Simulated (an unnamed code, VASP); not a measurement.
**SnGe in two plane-wave programs**

Aim: how closely do two programs agree when they are given the same cell, functional and k mesh? The cell is generated by rule, not measured, and may not be a known phase. The cell is taken from a series of runs on this material, whose earlier steps may have relaxed or scaled it; both programs get it as it stands.

Calculated with the unnamed code; plane waves, with VASP 6.6.1 beside it; zone-centre phonons at PBEsol.

The structure was built from a prototype and need not be the compound's stable phase.

**1. Starting point**

It takes space group Cmcm (No. 63, orthorhombic). Conventional cell: a = 5.648 Å, b = 6.090 Å, c = 5.253 Å, α = 90.00°, β = 90.00°, γ = 90.00°. Nearest to Ge lie 5 Sn at 2.83 to 3.02 Å and 2 Ge at 2.97 Å. Sn has 5 Ge at 2.83 to 3.02 Å and 2 Sn at 3.15 Å nearest. Farther neighbours are not listed.

Coordinates:

```xyz
4
Lattice="2.8240 -3.0449 0.0000 2.8240 3.0449 0.0000 0.0000 0.0000 5.2531" Properties=species:S:1:pos:R:3 pbc="T T T"
Ge    2.8240    0.6900    1.3133
Ge    2.8240   -0.6900    3.9399
Sn    2.8240    2.1728    3.9399
Sn    2.8240   -2.1728    1.3133
```

**2. VASP: zone-centre phonons, PBEsol**

Second derivatives magnify differences that forces hide, and they need a tight electronic threshold.

Lines of VASP's logs that name or quote its potential files are left out.

The input, INCAR:

```
SYSTEM = SnGe
PREC = Accurate
ENCUT = 500
EDIFF = 1E-08
NELM = 120
ISMEAR = 1
SIGMA = 0.2
LREAL = .FALSE.
ALGO = Normal
GGA = PS
NBANDS = 34
LORBIT = 11
LWAVE = .FALSE.
LCHARG = .FALSE.
ISIF = 2
IBRION = 8
LASPH = .TRUE.
GGA_COMPAT = .FALSE.
KPAR = 2
```

The input, POSCAR:

```
SnGe
1.0
    2.8240441527     -3.0448805973      0.0000000000
    2.8240441527      3.0448805973      0.0000000000
    0.0000000000      0.0000000000      5.2531455120
Ge Sn
2 2
Direct
    0.3866947532      0.6133052468      0.2500000000
    0.6133052468      0.3866947532      0.7500000000
    0.1432074534      0.8567925466      0.7500000000
    0.8567925466      0.1432074534      0.2500000000
```

The input, KPOINTS:

```
Automatic mesh
0
Gamma
10 10 8
0 0 0
```

The projector-augmented-wave data sets are Ge_d and Sn_d (PBE family, release 64).

Run with:

```
> mpirun -np 2 vasp_std
```

Numbers of over 12 decimals in the logs are rounded to 6 here.

Output:

```text
[banner, memory and clock lines left out]
running    2 mpi-ranks, on    1 nodes
 distrk:  each k-point on    1 cores,    2 groups
 distr:  one band on    1 cores,    1 groups

 POSCAR found type information on POSCAR GeSn
 POSCAR found :  2 types and       4 ions
|                                                                             |
|               ----> ADVICE to this user running VASP <----                  |
|                                                                             |
|     You enforced a specific xc type in the INCAR file but a different       |
|     [... a line on the potential file left out ...]
|     I HOPE YOU KNOW WHAT YOU ARE DOING!                                     |
|                                                                             |

 LDA part: xc-table for (Slater+PW92), standard interpolation
 POSCAR, INCAR and KPOINTS ok, starting setup
 FFT: planning ... GRIDC
 FFT: planning ... GRID_SOFT
 FFT: planning ... GRID
 WAVECAR not read
 entering main loop
       N       E                     dE             d eps       ncg     rms          rms(c)
DAV:   1     0.494223060097E+03    0.49422E+03   -0.28168E+04 11794   0.373E+03
DAV:   2     0.707611826189E+02   -0.42346E+03   -0.41730E+03 10564   0.736E+02
DAV:   3    -0.131658137649E+02   -0.83927E+02   -0.82946E+02 11628   0.227E+02
DAV:   4    -0.179692368995E+02   -0.48034E+01   -0.47826E+01 12206   0.617E+01
DAV:   5    -0.180783559903E+02   -0.10912E+00   -0.10908E+00 13210   0.985E+00    0.330E+00
DAV:   6    -0.179806192338E+02    0.97737E-01   -0.18267E-01 13272   0.428E+00    0.183E+00
DAV:   7    -0.179584514145E+02    0.22168E-01   -0.94093E-02 12744   0.298E+00    0.318E-01
DAV:   8    -0.179567532026E+02    0.16982E-02   -0.13194E-02 12818   0.117E+00    0.848E-02
DAV:   9    -0.179567458058E+02    0.73968E-05   -0.93101E-04 13122   0.279E-01    0.463E-02
DAV:  10    -0.179567509645E+02   -0.51587E-05   -0.91861E-05 14720   0.860E-02    0.203E-02
DAV:  11    -0.179567495395E+02    0.14250E-05   -0.18610E-05 13808   0.445E-02    0.311E-03
DAV:  12    -0.179567487612E+02    0.77837E-06   -0.32635E-06 12380   0.226E-02    0.188E-03
DAV:  13    -0.179567487624E+02   -0.12933E-08   -0.15977E-07 13628   0.326E-03    0.627E-04
DAV:  14    -0.179567487818E+02   -0.19325E-07   -0.19669E-08  6548   0.175E-03    0.266E-04
DAV:  15    -0.179567487841E+02   -0.23210E-08   -0.70249E-09  6024   0.937E-04
   1 F= -.17956749E+02 E0= -.17957237E+02  d E =0.146410E-02
 Linear response reoptimize wavefunctions to high precision
DAV:   1    -0.179567487863E+02   -0.22028E-08   -0.20515E-09  6608   0.406E-04
DAV:   2    -0.179567487864E+02   -0.54570E-10   -0.39560E-10  5874   0.184E-04
 Linear response DOF=           6
 Linear response progress:
  Degree of freedom:   1/  6
       N       E                     dE             d eps       ncg     rms          rms(c)
RMM:   1    -0.189818511942E+00   -0.18982E+00    0.68997E+00 25256   0.336E+01
RMM:   2    -0.197140923669E+00   -0.73224E-02   -0.13890E-02 31993   0.676E-01    0.471E-02
RMM:   3    -0.197222119031E+00   -0.81195E-04   -0.11607E-03 32980   0.204E-01    0.276E-02
RMM:   4    -0.197207807370E+00    0.14312E-04   -0.12676E-04 34049   0.712E-02    0.530E-03
RMM:   5    -0.197214404546E+00   -0.65972E-05   -0.23431E-05 31380   0.251E-02    0.265E-03
RMM:   6    -0.197225058922E+00   -0.10654E-04   -0.39070E-06 33147   0.987E-03    0.765E-04
RMM:   7    -0.197227250714E+00   -0.21918E-05    0.20240E-07 33086   0.430E-03    0.579E-04
RMM:   8    -0.197231069053E+00   -0.38183E-05   -0.45799E-07 33272   0.226E-03    0.975E-05
RMM:   9    -0.197231016757E+00    0.52297E-07   -0.10231E-06 34380   0.120E-03    0.753E-05
RMM:  10    -0.197231179794E+00   -0.16304E-06   -0.10484E-06 35724   0.693E-04    0.424E-05
RMM:  11    -0.197231456980E+00   -0.27719E-06   -0.66836E-07 33965   0.429E-04    0.312E-05
RMM:  12    -0.197231754025E+00   -0.29704E-06   -0.45498E-07 33994   0.287E-04    0.806E-06
RMM:  13    -0.197231819013E+00   -0.64988E-07   -0.32637E-07 35151   0.201E-04    0.116E-05
RMM:  14    -0.197231941011E+00   -0.12200E-06   -0.22479E-07 34355   0.154E-04    0.113E-06
RMM:  15    -0.197231933830E+00    0.71814E-08   -0.15152E-07 34897   0.121E-04    0.519E-06
RMM:  16    -0.197231941988E+00   -0.81583E-08   -0.10612E-07 33588   0.102E-04    0.680E-06
RMM:  17    -0.197231894749E+00    0.47239E-07   -0.74416E-08 34677   0.919E-05    0.153E-05
RMM:  18    -0.197231887644E+00    0.71049E-08   -0.46952E-08 33383   0.837E-05    0.178E-05
 first order change of Fermi-energy   0.15578E-03
 force on displaced ion       1 direction 1 :  -4.785   0.006   0.000
 Linear response progress:
  Degree of freedom:   2/  6
       N       E                     dE             d eps       ncg     rms          rms(c)
[...]
RMM:   4    -0.196834397877E+00   -0.48886E-04   -0.12400E-04 19171   0.762E-02    0.615E-03
RMM:   5    -0.196839628584E+00   -0.52307E-05   -0.22296E-05 20128   0.281E-02    0.245E-03
RMM:   6    -0.196838197347E+00    0.14312E-05   -0.36254E-06 19247   0.961E-03    0.840E-04
RMM:   7    -0.196838253948E+00   -0.56601E-07   -0.11195E-06 20312   0.375E-03    0.331E-04
RMM:   8    -0.196838285891E+00   -0.31944E-07   -0.33887E-07 20810   0.162E-03    0.147E-04
[...]
RMM:  19    -0.200537323148E+00   -0.38143E-09   -0.13084E-08 25835   0.711E-05    0.457E-07
 first order change of Fermi-energy   0.50669E-04
 force on displaced ion       1 direction 3 :   0.000  -0.000  -2.197
 Linear response progress:
  Degree of freedom:   4/  6
       N       E                     dE             d eps       ncg     rms          rms(c)
RMM:   1    -0.215097218294E+00   -0.21510E+00    0.52560E-01 20958   0.727E+00
RMM:   2    -0.220800689762E+00   -0.57035E-02   -0.20064E-02 31694   0.842E-01    0.627E-02
RMM:   3    -0.221000623694E+00   -0.19993E-03   -0.25782E-03 33289   0.333E-01    0.242E-02
RMM:   4    -0.220970237032E+00    0.30387E-04   -0.43037E-04 34790   0.149E-01    0.157E-02
RMM:   5    -0.220969021393E+00    0.12156E-05   -0.86489E-05 33190   0.699E-02    0.377E-03
RMM:   6    -0.220973732846E+00   -0.47115E-05   -0.18822E-05 33676   0.321E-02    0.217E-03
RMM:   7    -0.220979018995E+00   -0.52861E-05   -0.41135E-06 33778   0.149E-02    0.752E-04
RMM:   8    -0.220979410010E+00   -0.39101E-06   -0.27069E-06 34650   0.779E-03    0.908E-04
RMM:   9    -0.220978741659E+00    0.66835E-06   -0.86028E-07 34920   0.412E-03    0.134E-03
RMM:  10    -0.220980983948E+00   -0.22423E-05   -0.49038E-07 33984   0.220E-03    0.308E-04
RMM:  11    -0.220981321591E+00   -0.33764E-06   -0.49454E-07 34644   0.114E-03    0.185E-04
RMM:  12    -0.220981480072E+00   -0.15848E-06   -0.10796E-07 34511   0.649E-04    0.146E-04
RMM:  13    -0.220981742393E+00   -0.26232E-06   -0.15195E-07 34743   0.393E-04    0.884E-05
RMM:  14    -0.220982263744E+00   -0.52135E-06   -0.14836E-07 33992   0.269E-04    0.984E-05
RMM:  15    -0.220982114519E+00    0.14923E-06   -0.12826E-07 33346   0.185E-04    0.598E-05
RMM:  16    -0.220982018547E+00    0.95972E-07   -0.12860E-07 34715   0.144E-04    0.236E-05
RMM:  17    -0.220982016052E+00    0.24955E-08   -0.67279E-08 35356   0.124E-04    0.182E-05
 first order change of Fermi-energy  -0.95223E-04
 force on displaced ion       3 direction 1 :  -4.493  -0.002   0.000
 Linear response progress:
  Degree of freedom:   5/  6
       N       E                     dE             d eps       ncg     rms          rms(c)
RMM:   1    -0.214305328198E+00   -0.21431E+00    0.53084E-01 12645   0.727E+00
RMM:   2    -0.220298928245E+00   -0.59936E-02   -0.20287E-02 18611   0.830E-01    0.592E-02
RMM:   3    -0.220429106630E+00   -0.13018E-03   -0.20566E-03 19249   0.315E-01    0.245E-02
RMM:   4    -0.220380382076E+00    0.48725E-04   -0.39992E-04 20454   0.145E-01    0.141E-02
RMM:   5    -0.220372001574E+00    0.83805E-05   -0.81666E-05 19973   0.719E-02    0.809E-03
RMM:   6    -0.220374282452E+00   -0.22809E-05   -0.16915E-05 19026   0.326E-02    0.124E-03
RMM:   7    -0.220376226732E+00   -0.19443E-05   -0.40568E-06 19053   0.161E-02    0.859E-04
RMM:   8    -0.220377529486E+00   -0.13028E-05   -0.11354E-06 20529   0.793E-03    0.478E-04
RMM:   9    -0.220378174441E+00   -0.64495E-06   -0.41151E-07 19711   0.444E-03    0.308E-04
RMM:  10    -0.220378300656E+00   -0.12622E-06   -0.26029E-08 18699   0.238E-03    0.245E-04
RMM:  11    -0.220379223076E+00   -0.92242E-06    0.32554E-08 19847   0.126E-03    0.126E-04
RMM:  12    -0.220378961973E+00    0.26110E-06    0.13930E-08 20955   0.694E-04    0.666E-05
RMM:  13    -0.220379021006E+00   -0.59033E-07    0.25689E-08 20993   0.422E-04    0.780E-05
RMM:  14    -0.220379354539E+00   -0.33353E-06    0.23437E-08 19703   0.260E-04    0.189E-05
RMM:  15    -0.220379232603E+00    0.12194E-06    0.17085E-08 19721   0.182E-04    0.327E-05
RMM:  16    -0.220379327875E+00   -0.95271E-07    0.11685E-10 20322   0.141E-04    0.784E-06
RMM:  17    -0.220379361026E+00   -0.33152E-07   -0.15836E-09 19595   0.120E-04    0.105E-06
RMM:  18    -0.220379374202E+00   -0.13176E-07    0.79395E-09 18177   0.108E-04    0.356E-06
RMM:  19    -0.220379370795E+00    0.34065E-08    0.16228E-09 18030   0.101E-04    0.146E-06
 first order change of Fermi-energy  -0.86898E-02
 force on displaced ion       3 direction 2 :   0.000  -2.663   0.000
 Linear response progress:
  Degree of freedom:   6/  6
       N       E                     dE             d eps       ncg     rms          rms(c)
RMM:   1    -0.219642363112E+00   -0.21964E+00    0.56220E-01 18554   0.737E+00
RMM:   2    -0.225688248668E+00   -0.60459E-02   -0.21160E-02 28069   0.817E-01    0.506E-02
RMM:   3    -0.225891755406E+00   -0.20351E-03   -0.16644E-03 28305   0.284E-01    0.191E-02
RMM:   4    -0.225907415735E+00   -0.15660E-04   -0.65939E-04 30230   0.129E-01    0.138E-02
RMM:   5    -0.225874117728E+00    0.33298E-04   -0.11898E-04 28704   0.715E-02    0.803E-03
RMM:   6    -0.225861987069E+00    0.12131E-04   -0.47998E-05 28429   0.333E-02    0.626E-04
RMM:   7    -0.225863627471E+00   -0.16404E-05   -0.35960E-05 29305   0.171E-02    0.938E-04
RMM:   8    -0.225862102463E+00    0.15250E-05   -0.21395E-06 30243   0.877E-03    0.487E-04
RMM:   9    -0.225862891924E+00   -0.78946E-06   -0.66379E-06 30371   0.486E-03    0.206E-04
RMM:  10    -0.225862921346E+00   -0.29423E-07   -0.46531E-06 29602   0.250E-03    0.103E-04
RMM:  11    -0.225863241376E+00   -0.32003E-06   -0.47531E-06 29481   0.137E-03    0.294E-05
RMM:  12    -0.225862970349E+00    0.27103E-06   -0.22771E-06 30906   0.782E-04    0.794E-05
RMM:  13    -0.225862960587E+00    0.97620E-08   -0.19824E-06 28725   0.470E-04    0.875E-05
RMM:  14    -0.225862894864E+00    0.65723E-07   -0.22072E-06 29517   0.297E-04    0.152E-04
RMM:  15    -0.225862997791E+00   -0.10293E-06   -0.76559E-07 28374   0.208E-04    0.185E-05
RMM:  16    -0.225863057813E+00   -0.60022E-07   -0.92612E-07 31225   0.155E-04    0.248E-06
RMM:  17    -0.225863084327E+00   -0.26514E-07   -0.66098E-07 27952   0.128E-04    0.186E-05
RMM:  18    -0.225863037051E+00    0.47276E-07   -0.50975E-07 27469   0.112E-04    0.151E-06
RMM:  19    -0.225862993634E+00    0.43417E-07   -0.13101E-07 27495   0.103E-04    0.674E-06
RMM:  20    -0.225863018489E+00   -0.24855E-07   -0.31763E-07 26764   0.982E-05    0.240E-06
RMM:  21    -0.225862996069E+00    0.22420E-07   -0.64078E-08 26529   0.956E-05    0.676E-07
RMM:  22    -0.225863010409E+00   -0.14340E-07   -0.18907E-07 27550   0.941E-05    0.128E-06
RMM:  23    -0.225862997202E+00    0.13207E-07   -0.56264E-08 26434   0.932E-05    0.711E-07
RMM:  24    -0.225862998055E+00   -0.85312E-09   -0.86203E-08 26424   0.928E-05    0.206E-08
 first order change of Fermi-energy  -0.28075E-04
 force on displaced ion       3 direction 3 :   0.000   0.000  -3.284
 Linear response finished
```

[end of part 1 of 2]

[Lines on the potential files, build, host, timing and source positions are cut from VASP's logs without a mark.]

[Logs are printed without paths, hosts, clocks, repeated set-up lines and the standing remarks that a program may print on its own settings, such as how far it seeks lower states.]

[Hosts, paths, dates, database ids (printed as entryN), source tags and the programs' standing remarks are cut or masked in the printed files.]
